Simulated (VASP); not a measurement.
# GaBiH2 in VASP: further runs

The runs below take GaBiH2 through single point, with PBE+D3(BJ).

Everything below comes from runs of VASP 6.6.1. Logs are shortened: lines on timing, memory, paths and dates and some standing lists are left out, and cuts for length are marked.

## Step 1: The structure

The cell holds a slab with vacuum, 4 atoms: a = 4.409 Å, b = 4.409 Å, c = 32.000 Å, α = 90.00°, β = 90.00°, γ = 120.00°.

The cell was built by a generator and needn't be a form met in nature.

## Step 2: Single point, PBE+D3(BJ)

File INCAR:

```
PREC = Accurate
ENCUT = 520
EDIFF = 1E-6
ISMEAR = 0
SIGMA = 0.1
LREAL = False
LASPH = True
NELM = 100
ALGO = Fast
ISIF = 2
LWAVE = False
LCHARG = False
LDIPOL = True
IDIPOL = 3
DIPOL = 0.5 0.5 0.498
GGA = PE
IVDW = 12
NBANDS = 23
```

File KPOINTS:

```
Automatic mesh
0
Gamma
  6 6 1
```

File POSCAR:

```
GaBiH2
1.0
    4.4091000000      0.0000000000      0.0000000000
   -2.2045500000      3.8183926078      0.0000000000
    0.0000000000      0.0000000000     32.0000000000
Ga Bi H
1 1 2
Direct
    0.3333333333      0.6666666667      0.5140625000
    0.6666666667      0.3333333333      0.4859375000
    0.3333333333      0.6666666667      0.5618750000
    0.6666666667      0.3333333333      0.4300000000
```

Potentials or basis: VASP PAW PBE potentials, release 64 (Ga_d, Bi_d, H).

The run is started by

```sh
> cat potpaw_PBE.64/Ga_d/POTCAR potpaw_PBE.64/Bi_d/POTCAR potpaw_PBE.64/H/POTCAR > POTCAR
> mpirun -np 1 vasp_std > vasp.out
```

OUTCAR:

```text
PREC = Accurate
   ENCUT = 520
   EDIFF = 1E-6
   ISMEAR = 0
   LREAL = False
   LASPH = True
   NELM = 100
   ISIF = 2
   GGA = PE
   IVDW = 12
 IVDW          = 12

 ion  position               nearest neighbor table
   1  0.333  0.667  0.514-   3 1.53   2 2.70   2 2.70   2 2.70
   2  0.667  0.333  0.486-   4 1.79   1 2.70   1 2.70   1 2.70
   3  0.333  0.667  0.562-   1 1.53
   4  0.667  0.333  0.430-   2 1.79

  LATTYP: Found a hexagonal cell.
 ALAT       =     4.4091000000
 C/A-ratio  =     7.2577169944

  Lattice vectors:

 A1 = (   4.4091000000,   0.0000000000,   0.0000000000)
 A2 = (  -2.2045500000,   3.8183926078,   0.0000000000)
 A3 = (   0.0000000000,   0.0000000000,  32.0000000000)

Analysis of symmetry for initial positions (statically):
=====================================================================
 Subroutine PRICEL returns:
 Original cell was already a primitive cell.

 Routine SETGRP: Setting up the symmetry group for a
 hexagonal supercell.

 Subroutine GETGRP returns: Found  6 space group operations
 (whereof  6 operations were pure point group operations)
 out of a pool of 24 trial point group operations.

The static configuration has the point symmetry C_3v.

Analysis of symmetry for dynamics (positions and initial velocities):
=====================================================================
 Subroutine PRICEL returns:
 Original cell was already a primitive cell.

 Routine SETGRP: Setting up the symmetry group for a
 hexagonal supercell.

 Subroutine GETGRP returns: Found  6 space group operations
 (whereof  6 operations were pure point group operations)
 out of a pool of 24 trial point group operations.

The dynamic configuration has the point symmetry C_3v.

 Subroutine INISYM returns: Found  6 space group operations
 (whereof  6 operations are pure point group operations),
 and found     1 'primitive' translations

----------------------------------------------------------------------------------------

                                     Primitive cell

  volume of cell :     538.7416

  direct lattice vectors                    reciprocal lattice vectors
     4.409100000  0.000000000  0.000000000     0.226803656  0.130945152  0.000000000
    -2.204550000  3.818392608  0.000000000     0.000000000  0.261890304  0.000000000
     0.000000000  0.000000000 32.000000000     0.000000000  0.000000000  0.031250000

  length of vectors
     4.409100000  4.409100000 32.000000000     0.261890304  0.261890304  0.031250000

[... 76 lines left out ...]
   PSTRESS=    0.0 pullay stress
   NELECT =      30.0000    total number of electrons
   NUPDOWN=      -1.0000    fix difference up-down
   EMIN   =  10.00;   EMAX   =-10.00  energy-range for DOS
   EFERMI =   0.00;   METHOD = LEGACY
   ISMEAR =     0;   SIGMA  =   0.10  broadening in eV -4-tet -1-fermi 0-gaus
   EFERMI_NEDOS =   21; number of points for ismear=-14 and -15
   IALGO  =     68    algorithm
   IMIX   =      4    mixing-type and parameters
     AMIX     =   0.40;   BMIX     =  1.00
     AMIX_MAG =   1.60;   BMIX_MAG =  1.00
  volume/ion in A,a.u.               =     134.69       908.90
  Fermi-wavevector in a.u.,A,eV,Ry     =   0.625156  1.181374  5.317429  0.390820
  Thomas-Fermi vector in A             =   1.685963
   LORBIT       =      0    0 simple, 1 ext, 2 COOP (PROOUT), +10 PAW based schemes
   GGA     = PE    functional components
   LHFCALC =     F    Hartree Fock is set to
   AEXX    =    0.0000 exact exchange contribution
   IVDW    =    12    specifies the selected vdW correction
   LEPSILON=     F    determine dielectric tensor
   LRPA    =     F    only Hartree local field effects (RPA)
 non-spin polarized calculation
 RMM-DIIS sequential band-by-band and
 Gauss-broadening in eV      SIGMA  =   0.10
  energy-cutoff  :      520.00
  volume of cell :      538.74
 maximum number of plane-waves:     14530
 NGX is ok and might be reduce to    36
   NGX = 17   NGY = 17   NGZ =119

 dipolmoment           0.000000      0.000000     -0.000003 electrons x Angstroem

 number of electron      30.0000003 magnetization

 dipolmoment           0.000000      0.000000      0.042223 electrons x Angstroem

 Free energy of the ion-electron system (eV)
  ---------------------------------------------------
  ext. energy  EPLUGINS =         0.00000000
  ---------------------------------------------------
  free energy    TOTEN  =       -12.49341485 eV

  energy without entropy =      -12.49341056  energy(sigma->0) =      -12.49341270

 E-fermi :  -3.3063     XC(G=0):  -1.6099

 val. band max:       -3.5758329618   @ k =   0.0000   0.0000   0.0000
 cond. band min:      -3.0490423135   @ k =   0.0000   0.0000   0.0000
 fundamental gap:      0.5267906483
 Fermi energy:        -3.3062557526

 k-point     1 :       0.0000    0.0000    0.0000
  band No.  band energies     occupation
      1     -25.9940      2.00000
      2     -25.9152      2.00000
      3     -25.9152      2.00000
      4     -25.8746      2.00000
      5     -25.8746      2.00000
      6     -18.2444      2.00000
[... 171 lines left out ...]
     22       3.4177      0.00000
     23       3.5728      0.00000

------------------------ aborting loop because EDIFF is reached ----------------------------------------

 vacuum level on the upper side and lower side of the slab       (xc-potential included)         0.217        -0.229

 Edisp (eV)   -0.37528

 E8    (eV) :    -0.1782

  FORCE on cell =-STRESS in cart. coord.  units (eV):
  Direction    XX          YY          ZZ          XY          YZ          ZX
  --------------------------------------------------------------------------------------
  -------------------------------------------------------------------------------------
  Total       1.10747     1.10747     0.56064    -0.00000    -0.00000     0.00000
  in kB       3.29353     3.29353     1.66730    -0.00000    -0.00000     0.00000
  external pressure =        2.75 kB  Pullay stress =        0.00 kB

 VOLUME and BASIS-vectors are now :
 -----------------------------------------------------------------------------
  energy-cutoff  :      520.00
  volume of cell :      538.74
      direct lattice vectors                 reciprocal lattice vectors
     4.409100000  0.000000000  0.000000000     0.226803656  0.130945152  0.000000000
    -2.204550000  3.818392608  0.000000000     0.000000000  0.261890304  0.000000000
     0.000000000  0.000000000 32.000000000     0.000000000  0.000000000  0.031250000

 POSITION                                       TOTAL-FORCE (eV/Angst)
 -----------------------------------------------------------------------------------
     -0.00000      2.54560     16.45000        -0.000000     -0.000000     -0.562356
      2.20455      1.27280     15.55000         0.000000      0.000000      0.020657
     -0.00000      2.54560     17.98000         0.000000      0.000000      0.492002
      2.20455      1.27280     13.76000         0.000000      0.000000      0.049697
 -----------------------------------------------------------------------------------
    total drift:                                0.000000     -0.000001     -0.001930

  FREE ENERGIE OF THE ION-ELECTRON SYSTEM (eV)
  ---------------------------------------------------
  free  energy   TOTEN  =       -12.8686956135 eV

  energy  without entropy=      -12.8686913271  energy(sigma->0) =      -12.86869347

 vacuum level on the upper side and lower side of the slab         1.342         0.889
```

OSZICAR:

```text
N       E                     dE             d eps       ncg     rms          rms(c)
DAV:   1     0.165600777257E+03    0.16560E+03   -0.12649E+04   418   0.944E+02
DAV:   2     0.143818578338E+01   -0.16416E+03   -0.16107E+03   373   0.237E+02
DAV:   3    -0.126494586656E+02   -0.14088E+02   -0.14013E+02   430   0.833E+01
[... 15 lines left out ...]
RMM:  19    -0.124934013839E+02   -0.26051E-04   -0.12248E-06   330   0.791E-03    0.819E-04
RMM:  20    -0.124934096616E+02   -0.82777E-05   -0.60859E-07   324   0.597E-03    0.350E-04
RMM:  21    -0.124934115072E+02   -0.18456E-05   -0.22043E-07   312   0.494E-03    0.279E-04
RMM:  22    -0.124934144452E+02   -0.29379E-05   -0.19188E-07   317   0.388E-03    0.110E-04
RMM:  23    -0.124934148477E+02   -0.40259E-06   -0.92336E-08   301   0.333E-03
   1 F= -.12868696E+02 E0= -.12868693E+02  d E =-.428635E-05
```

Wall time 2.2 min (1 thread of AMD EPYC 9R45 (Zen 5), shared host); peak memory 0.69 GiB.

What came out:

```
Free energy                : -12.8687 eV
Largest force              : 0.562 eV/Å
Band gap on the k mesh     : 0.53 eV, direct
Dispersion energy per atom : -0.094 eV
```

Forces on the atoms (eV/Å):
```
Ga   0.000  0.000 -0.562
Bi   0.000  0.000  0.021
H    0.000  0.000  0.492
H    0.000  0.000  0.050
```

Levels at points of the mesh, in eV from the valence-band top:
| k point | band 13 | band 14 | band 15 | band 16 | band 17 | band 18 |
| --- | --- | --- | --- | --- | --- | --- |
| (0.00, 0.00, 0.00) | -2.75 | 0.00 | 0.00 | 0.53 | 3.05 | 3.99 |
| (0.50, 0.00, 0.00) | -3.70 | -2.64 | -1.35 | 1.61 | 3.03 | 4.15 |

Caveat: spin-orbit coupling is left out, which as a rule narrows the gap of such compounds by several tenths of an eV. PBE gaps usually lie below the measured ones, often by a third to a half.

## Step 3: Single point, PBE+D3(BJ)

This run uses another cell than the first one, of 142.63 Å³/atom, 1.059 times its volume.

File INCAR:

```
PREC = Accurate ; ENCUT = 520
EDIFF = 1E-7 ; ISMEAR = 0
SIGMA = 0.02 ; LREAL = False
LASPH = True ; NELM = 80
ALGO = Fast ; ISIF = 2
LWAVE = False ; LCHARG = True
LDIPOL = True ; IDIPOL = 3
DIPOL = 0.5 0.5 0.498 ; GGA = PE
IVDW = 12 ; LELF = True
LVHAR = True ; LVACPOTAV = True
NBANDS = 23
```

File KPOINTS:

```
regular mesh
0
Gamma
  9 9 1
```

File POSCAR:

```
GaBiH2
1.0
    4.5372803973      0.0000000000      0.0000000000
   -2.2686401987      3.9294000882      0.0000000000
    0.0000000000      0.0000000000     32.0000000000
Ga Bi H
1 1 2
Direct
    0.3333333333      0.6666666667      0.5124254732
    0.6666666667      0.3333333333      0.4869368028
    0.3333333333      0.6666666667      0.5615551279
    0.6666666667      0.3333333333      0.4309575962
```

Potentials or basis: VASP PAW PBE potentials, release 64 (Ga_d, Bi_d, H).

The run is started by

```sh
> cat potpaw_PBE.64/Ga_d/POTCAR potpaw_PBE.64/Bi_d/POTCAR potpaw_PBE.64/H/POTCAR > POTCAR
> mpirun -np 1 vasp_std > vasp.out
```

OUTCAR:

```text
PREC = Accurate
   ENCUT = 520
   EDIFF = 1E-7
   ISMEAR = 0
   LREAL = False
   LASPH = True
   NELM = 80
   ISIF = 2
   GGA = PE
   IVDW = 12
 IVDW          = 12

 ion  position               nearest neighbor table
   1  0.333  0.667  0.512-   3 1.57   2 2.74   2 2.74   2 2.74
   2  0.667  0.333  0.487-   4 1.79   1 2.74   1 2.74   1 2.74
   3  0.333  0.667  0.562-   1 1.57
   4  0.667  0.333  0.431-   2 1.79

  LATTYP: Found a hexagonal cell.
 ALAT       =     4.5372803973
 C/A-ratio  =     7.0526829285

  Lattice vectors:

 A1 = (   4.5372803973,   0.0000000000,   0.0000000000)
 A2 = (  -2.2686401987,   3.9294000882,   0.0000000000)
 A3 = (   0.0000000000,   0.0000000000,  32.0000000000)

Analysis of symmetry for initial positions (statically):
=====================================================================
 Subroutine PRICEL returns:
 Original cell was already a primitive cell.

 Routine SETGRP: Setting up the symmetry group for a
 hexagonal supercell.

 Subroutine GETGRP returns: Found  6 space group operations
 (whereof  6 operations were pure point group operations)
 out of a pool of 24 trial point group operations.

The static configuration has the point symmetry C_3v.

Analysis of symmetry for dynamics (positions and initial velocities):
=====================================================================
 Subroutine PRICEL returns:
 Original cell was already a primitive cell.

 Routine SETGRP: Setting up the symmetry group for a
 hexagonal supercell.

 Subroutine GETGRP returns: Found  6 space group operations
 (whereof  6 operations were pure point group operations)
 out of a pool of 24 trial point group operations.

The dynamic configuration has the point symmetry C_3v.

 Subroutine INISYM returns: Found  6 space group operations
 (whereof  6 operations are pure point group operations),
 and found     1 'primitive' translations

----------------------------------------------------------------------------------------

                                     Primitive cell
[... 111 lines left out ...]
   LEPSILON=     F    determine dielectric tensor
   LRPA    =     F    only Hartree local field effects (RPA)
 non-spin polarized calculation
 RMM-DIIS sequential band-by-band and
 Gauss-broadening in eV      SIGMA  =   0.02
  energy-cutoff  :      520.00
  volume of cell :      570.52
 maximum number of plane-waves:     15473
 NGX is ok and might be reduce to    36
   NGX = 17   NGY = 17   NGZ =119

 dipolmoment           0.000000      0.000000     -0.000003 electrons x Angstroem

 number of electron      29.9999995 magnetization

 dipolmoment           0.000000      0.000000      0.046067 electrons x Angstroem

 Free energy of the ion-electron system (eV)
  ---------------------------------------------------
  ext. energy  EPLUGINS =         0.00000000
  ---------------------------------------------------
  free energy    TOTEN  =       -12.58057023 eV

  energy without entropy =      -12.58057023  energy(sigma->0) =      -12.58057023

 E-fermi :  -3.8469     XC(G=0):  -1.5591

 val. band max:       -3.9442436812   @ k =   0.0000   0.0000   0.0000
 cond. band min:      -3.6426098117   @ k =   0.0000   0.0000   0.0000
 fundamental gap:      0.3016338695
 Fermi energy:        -3.8469224655

 k-point     1 :       0.0000    0.0000    0.0000
  band No.  band energies     occupation
      1     -26.1632      2.00000
      2     -26.0898      2.00000
      3     -26.0898      2.00000
      4     -26.0605      2.00000
      5     -26.0605      2.00000
      6     -18.3709      2.00000
[... 301 lines left out ...]
     22       3.2615      0.00000
     23       3.3867      0.00000

------------------------ aborting loop because EDIFF is reached ----------------------------------------

 vacuum level on the upper side and lower side of the slab       (xc-potential included)         0.029        -0.262

 Edisp (eV)   -0.35288

 E8    (eV) :    -0.1673

  FORCE on cell =-STRESS in cart. coord.  units (eV):
  Direction    XX          YY          ZZ          XY          YZ          ZX
  --------------------------------------------------------------------------------------
  -------------------------------------------------------------------------------------
  Total      -0.01107    -0.01107    -0.08116     0.00000     0.00000     0.00000
  in kB      -0.03108    -0.03108    -0.22793     0.00000     0.00000     0.00000
  external pressure =       -0.10 kB  Pullay stress =        0.00 kB

 VOLUME and BASIS-vectors are now :
 -----------------------------------------------------------------------------
  energy-cutoff  :      520.00
  volume of cell :      570.52
      direct lattice vectors                 reciprocal lattice vectors
     4.537280397  0.000000000  0.000000000     0.220396342  0.127245887  0.000000000
    -2.268640199  3.929400088  0.000000000     0.000000000  0.254491774  0.000000000
     0.000000000  0.000000000 32.000000000     0.000000000  0.000000000  0.031250000

 POSITION                                       TOTAL-FORCE (eV/Angst)
 -----------------------------------------------------------------------------------
     -0.00000      2.61960     16.39762         0.000000     -0.000000      0.025141
      2.26864      1.30980     15.58198        -0.000000     -0.000000     -0.014217
     -0.00000      2.61960     17.96976         0.000000      0.000000     -0.019693
      2.26864      1.30980     13.79064         0.000000     -0.000000      0.008769
 -----------------------------------------------------------------------------------
    total drift:                                0.000001     -0.000001      0.000268

  FREE ENERGIE OF THE ION-ELECTRON SYSTEM (eV)
  ---------------------------------------------------
  free  energy   TOTEN  =       -12.9334481275 eV

  energy  without entropy=      -12.9334481275  energy(sigma->0) =      -12.93344813

 vacuum level on the upper side and lower side of the slab         1.310         0.842
```

Wall time 6.3 min (1 thread of Intel Xeon Platinum 8259CL at 2.50GHz (Skylake/Cascade Lake), shared host); peak memory 0.74 GiB.

What came out:

```yaml
Free_energy: -12.9334 eV
Largest_force: 0.025 eV/Å
Band_gap_on_the_k_mesh: 0.30 eV, direct
Dispersion_energy_per_atom: -0.088 eV
Ionisation_potential_of_the_upper_face: 5.25 eV
```

Forces on the atoms (eV/Å):
```
Ga   0.000  0.000  0.025
Bi   0.000  0.000 -0.014
H    0.000  0.000 -0.020
H    0.000  0.000  0.009
```

Caveat: spin-orbit coupling is left out, which as a rule narrows the gap of such compounds by several tenths of an eV.
